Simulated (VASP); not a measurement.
OSZICAR of a VASP run on Si2W (space group I4/mmm):

### OSZICAR
```
       N       E                     dE             d eps       ncg     rms          rms(c)
DAV:   1     0.894697165297E+02    0.89470E+02   -0.81785E+03  8712   0.102E+03
DAV:   2    -0.228108575122E+02   -0.11228E+03   -0.11079E+03 10103   0.280E+02
DAV:   3    -0.253630758253E+02   -0.25522E+01   -0.24872E+01 11489   0.402E+01
DAV:   4    -0.253784022670E+02   -0.15326E-01   -0.15318E-01  9935   0.351E+00
DAV:   5    -0.253785657657E+02   -0.16350E-03   -0.16349E-03 11447   0.344E-01    0.291E+01
DAV:   6    -0.246809954190E+02    0.69757E+00   -0.35790E+00 10411   0.148E+01    0.110E+01
DAV:   7    -0.245998066616E+02    0.81189E-01   -0.17341E-01  9599   0.270E+00    0.475E+00
DAV:   8    -0.245820977182E+02    0.17709E-01   -0.28462E-02 11342   0.149E+00    0.306E-01
DAV:   9    -0.245817211691E+02    0.37655E-03   -0.91863E-04 10250   0.245E-01    0.169E-01
DAV:  10    -0.245816547730E+02    0.66396E-04   -0.22400E-04 10733   0.147E-01    0.392E-02
DAV:  11    -0.245816512926E+02    0.34804E-05   -0.22737E-05 10761   0.376E-02    0.128E-02
DAV:  12    -0.245816515820E+02   -0.28942E-06   -0.85540E-07 10600   0.698E-03    0.355E-03
DAV:  13    -0.245816509784E+02    0.60358E-06   -0.14149E-07 11048   0.393E-03    0.453E-04
DAV:  14    -0.245816509303E+02    0.48116E-07   -0.47396E-09  5832   0.771E-04    0.195E-04
DAV:  15    -0.245816509281E+02    0.22669E-08   -0.92836E-10  5356   0.340E-04
   1 F= -.24581651E+02 E0= -.24580692E+02  d E =-.191741E-02
 Linear response reoptimize wavefunctions
DAV:   1    -0.245816509249E+02    0.31359E-08   -0.14414E-10  5447   0.135E-04
DAV:   2    -0.245816509249E+02   -0.20009E-10   -0.32014E-11  5062   0.606E-05
 Linear response DOF=           4
 Linear response progress:
  Degree of freedom:   1/  4
       N       E                     dE             d eps       ncg     rms          rms(c)
RMM:   1    -0.192804115316E-01   -0.19280E-01    0.75459E-03 60063   0.133E+00
RMM:   2    -0.167395067352E-01    0.25409E-02   -0.18595E-03 48687   0.283E-01    0.118E-01
RMM:   3    -0.168225766462E-01   -0.83070E-04   -0.29737E-04 47651   0.111E-01    0.661E-02
RMM:   4    -0.170311980940E-01   -0.20862E-03   -0.15464E-04 49082   0.690E-02    0.133E-02
RMM:   5    -0.170162403555E-01    0.14958E-04   -0.51649E-06 46096   0.209E-02    0.284E-03
RMM:   6    -0.170234325086E-01   -0.71922E-05   -0.18707E-06 48901   0.675E-03    0.798E-04
RMM:   7    -0.170194677856E-01    0.39647E-05   -0.55494E-07 51083   0.233E-03    0.201E-04
RMM:   8    -0.170205054105E-01   -0.10376E-05   -0.20963E-07 49295   0.706E-04    0.594E-05
RMM:   9    -0.170204776567E-01    0.27754E-07    0.72738E-09 50730   0.273E-04    0.117E-05
RMM:  10    -0.170204901708E-01   -0.12514E-07   -0.11009E-08 53196   0.860E-05    0.695E-06
RMM:  11    -0.170205003646E-01   -0.10194E-07   -0.76919E-09 52585   0.272E-05    0.192E-06
RMM:  12    -0.170204921983E-01    0.81664E-08   -0.96654E-10 48727   0.924E-06    0.692E-07
 Linear response progress:
  Degree of freedom:   2/  4
       N       E                     dE             d eps       ncg     rms          rms(c)
RMM:   1    -0.269472763270E-01   -0.26947E-01    0.38263E-02 18911   0.182E+00
RMM:   2    -0.230047843111E-01    0.39425E-02   -0.32570E-03 15388   0.361E-01    0.171E-01
RMM:   3    -0.229917232924E-01    0.13061E-04   -0.85489E-04 14739   0.174E-01    0.113E-01
RMM:   4    -0.231242039030E-01   -0.13248E-03   -0.14728E-04 15635   0.742E-02    0.394E-02
RMM:   5    -0.231680288715E-01   -0.43825E-04   -0.13367E-05 16603   0.242E-02    0.124E-02
RMM:   6    -0.231750088399E-01   -0.69800E-05   -0.12933E-06 15640   0.814E-03    0.192E-03
RMM:   7    -0.231739516975E-01    0.10571E-05   -0.44549E-07 15003   0.274E-03    0.678E-04
RMM:   8    -0.231736639657E-01    0.28773E-06    0.11880E-07 15871   0.107E-03    0.170E-04
RMM:   9    -0.231743856431E-01   -0.72168E-06   -0.32062E-08 16018   0.394E-04    0.388E-05
RMM:  10    -0.231743046443E-01    0.80999E-07    0.26839E-08 16235   0.130E-04    0.116E-05
RMM:  11    -0.231743359967E-01   -0.31352E-07   -0.81600E-09 16520   0.427E-05    0.374E-06
RMM:  12    -0.231743389599E-01   -0.29632E-08   -0.23726E-09 17303   0.155E-05    0.172E-06
 Linear response progress:
  Degree of freedom:   3/  4
       N       E                     dE             d eps       ncg     rms          rms(c)
RMM:   1    -0.418722599366E+00   -0.41872E+00    0.81981E+00 15594   0.920E+01
RMM:   2    -0.308429937546E+00    0.11029E+00   -0.21098E-01 23271   0.339E+00    0.153E-01
RMM:   3    -0.309895120345E+00   -0.14652E-02   -0.93061E-03 26850   0.618E-01    0.877E-02
RMM:   4    -0.309330614095E+00    0.56451E-03   -0.11473E-03 28149   0.227E-01    0.221E-02
RMM:   5    -0.309205273303E+00    0.12534E-03   -0.77796E-05 30193   0.565E-02    0.902E-03
RMM:   6    -0.309172693610E+00    0.32580E-04   -0.90830E-06 28183   0.188E-02    0.148E-03
RMM:   7    -0.309172630721E+00    0.62888E-07   -0.14643E-06 29161   0.595E-03    0.617E-04
RMM:   8    -0.309183840287E+00   -0.11210E-04   -0.53511E-07 28813   0.233E-03    0.127E-04
RMM:   9    -0.309183809004E+00    0.31283E-07   -0.34691E-07 30701   0.915E-04    0.507E-05
RMM:  10    -0.309183633292E+00    0.17571E-06   -0.18789E-07 30828   0.406E-04    0.142E-05
RMM:  11    -0.309183668781E+00   -0.35489E-07   -0.10405E-07 30629   0.215E-04    0.592E-06
RMM:  12    -0.309183783743E+00   -0.11496E-06   -0.64211E-08 29979   0.139E-04    0.250E-06
RMM:  13    -0.309183822152E+00   -0.38408E-07   -0.42057E-08 30904   0.909E-05    0.208E-06
RMM:  14    -0.309183806228E+00    0.15924E-07   -0.26727E-08 27111   0.613E-05    0.418E-06
RMM:  15    -0.309183823505E+00   -0.17278E-07   -0.18402E-08 25563   0.437E-05    0.375E-06
RMM:  16    -0.309183846292E+00   -0.22786E-07   -0.11788E-08 28413   0.339E-05    0.295E-06
RMM:  17    -0.309183847697E+00   -0.14050E-08   -0.79793E-09 17471   0.235E-05    0.326E-06
 Linear response progress:
  Degree of freedom:   4/  4
       N       E                     dE             d eps       ncg     rms          rms(c)
RMM:   1    -0.433128811610E+00   -0.43313E+00    0.10499E+01  8803   0.943E+01
RMM:   2    -0.332876326673E+00    0.10025E+00   -0.20104E-01 13116   0.337E+00    0.177E-01
RMM:   3    -0.333879574232E+00   -0.10032E-02   -0.83429E-03 14809   0.603E-01    0.949E-02
RMM:   4    -0.332945444801E+00    0.93413E-03   -0.15870E-03 14881   0.273E-01    0.221E-02
RMM:   5    -0.332811083105E+00    0.13436E-03   -0.14591E-04 16316   0.709E-02    0.150E-02
RMM:   6    -0.332655455448E+00    0.15563E-03   -0.29447E-05 16003   0.282E-02    0.375E-03
RMM:   7    -0.332648786258E+00    0.66692E-05   -0.34109E-06 15834   0.924E-03    0.189E-03
RMM:   8    -0.332641973989E+00    0.68123E-05   -0.98967E-07 15754   0.447E-03    0.273E-04
RMM:   9    -0.332642416724E+00   -0.44274E-06   -0.42808E-07 16569   0.157E-03    0.151E-04
RMM:  10    -0.332644588479E+00   -0.21718E-05   -0.32226E-07 17048   0.657E-04    0.383E-05
RMM:  11    -0.332644699652E+00   -0.11117E-06   -0.12680E-07 16216   0.324E-04    0.107E-05
RMM:  12    -0.332644793261E+00   -0.93609E-07   -0.83916E-08 17169   0.185E-04    0.502E-06
RMM:  13    -0.332644805670E+00   -0.12409E-07   -0.50281E-08 17341   0.118E-04    0.245E-06
RMM:  14    -0.332644851331E+00   -0.45661E-07   -0.31778E-08 16663   0.846E-05    0.151E-06
RMM:  15    -0.332644880879E+00   -0.29548E-07   -0.21224E-08 16642   0.650E-05    0.102E-06
RMM:  16    -0.332644877216E+00    0.36635E-08   -0.16501E-08 12646   0.459E-05    0.111E-06
 Linear response finished
```

Q: Which electronic solver shows in the log?

A: The ground state was solved by blocked Davidson (the DAV lines), as ALGO = Normal in the INCAR asks. The RMM lines belong to the linear-response part that follows (IBRION = 8), and don't mean that ALGO was Fast or VeryFast.

Q: Can the final energy be trusted as converged?

A: Self-consistency was reached. It stopped with EDIFF = 1E-8, NELM = 100 (PBE GGA, plane waves, VASP's PBE PAW potentials (set 64)).

The structure comes from a computed database's Si2W entry; how it stands against other phases isn't given here. The cell was not relaxed at this level and is compressed: the run gives a pressure of about 22 GPa, so the energy isn't that of the equilibrium crystal. The run is one of a series of settings (EDIFF = 1E-8, IBRION = 8, LEPSILON = .FALSE., NSW = 1 against the base run), some of them coarse on purpose.
